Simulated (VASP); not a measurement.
Shape and ions are relaxed at each volume.

Energy against volume of IrO₂ (rutile). Computed with optB88-vdW, VASP's PBE PAW potentials (set 64) (plane waves; VASP).

```json
[
 {"V (Å³/atom)": "10.289", "E (eV/atom)": "-5.10776"},
 {"V (Å³/atom)": "10.617", "E (eV/atom)": "-5.13738"},
 {"V (Å³/atom)": "10.945", "E (eV/atom)": "-5.14733"},
 {"V (Å³/atom)": "11.274", "E (eV/atom)": "-5.14070"},
 {"V (Å³/atom)": "11.602", "E (eV/atom)": "-5.12010"}
]
```

Q: Fit a third-order Birch-Murnaghan equation of state.

A: 
The volume per atom comes out as 10.97 Å³/atom and the bulk modulus is 2660 kbar. The pressure derivative of the bulk modulus comes out as 4.71.

The compound is IrO2 in the rutile structure. It was relaxed first.
